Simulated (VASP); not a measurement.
Wanted: the native input for a VASP 6.6.1 run.

```yaml
Task: single point
Functional: PBE
Dispersion: D3(BJ)
Potentials_or_basis: VASP PAW PBE potentials, release 64 (Ni, C)
Cutoff: 520 eV
k_mesh: 12 × 12 × 1
Occupations: fermi-dirac, width 0.05 eV
Spin: collinear spin, ferromagnetic start
Starting_moments: "[1.0, 1.0, 1.0, 1.0, 1.0, 0.0, 0.0] μB"
Further_INCAR_settings: ALGO = Normal; EDIFF = 1e-07; NBANDS = 42
```

The structure of Ni5C2 lies in POSCAR:

```
Ni5C2
1.0
    2.4920000000      0.0000000000      0.0000000000
   -1.2460000000      2.1581353062      0.0000000000
    0.0000000000      0.0000000000     23.3360000000
Ni C
5 2
Direct
    0.0000000000      0.0000000000      0.2785395955
    0.3333333333      0.6666666667      0.3657010627
    0.6666666667      0.3333333333      0.4528625300
    0.0000000000      0.0000000000      0.5400239973
    0.3333333333      0.6666666667      0.6271854645
    0.3333333333      0.6666666667      0.7214604045
    0.6666666667      0.3333333333      0.7214604045
```

The cell was built by a generator and needn't be a form met in nature.

These files were run (other wordings do the same):

INCAR

```
SYSTEM = Ni5C2
PREC = Accurate ; ENCUT = 520
EDIFF = 1E-7 ; ISMEAR = -1
SIGMA = 0.05 ; LREAL = .FALSE.
LASPH = .TRUE. ; NELM = 100
ALGO = Normal ; ISIF = 2
LWAVE = .FALSE. ; LCHARG = .FALSE.
ISPIN = 2 ; MAGMOM = 1 1 1 1 1 0 0
LORBIT = 11 ; LMAXMIX = 4
GGA = PE ; IVDW = 12
NBANDS = 42
```

KPOINTS

```
Automatic mesh
0
G
  12 12 1
  0 0 0
```

Potentials or basis: VASP PAW PBE potentials, release 64 (Ni, C).

Command:

```bash
$ cat potpaw_PBE.64/Ni/POTCAR potpaw_PBE.64/C/POTCAR > POTCAR
$ mpirun -np 1 vasp_std > vasp.out
```

It gave:

```json
{
  "Largest force": "0.251 eV/Å",
  "Band gap on the k mesh": "none (metal or under the smearing width)",
  "Net moment": "3.33 μB per cell",
  "Site moments": "Ni +0.71, +0.72, +0.68, +0.59; C -0.02, +0.03 μB",
  "Valence electrons inside the program's atomic spheres": "Ni 9.16, 9.29, 9.30; C 2.63, 2.60",
  "Dispersion energy per atom": "-0.318 eV"
}
```

It took 6.6 min on 1 thread of Intel(R) Xeon(R) 6975P-C (Granite Rapids), on a shared host, peak memory 0.36 GiB.
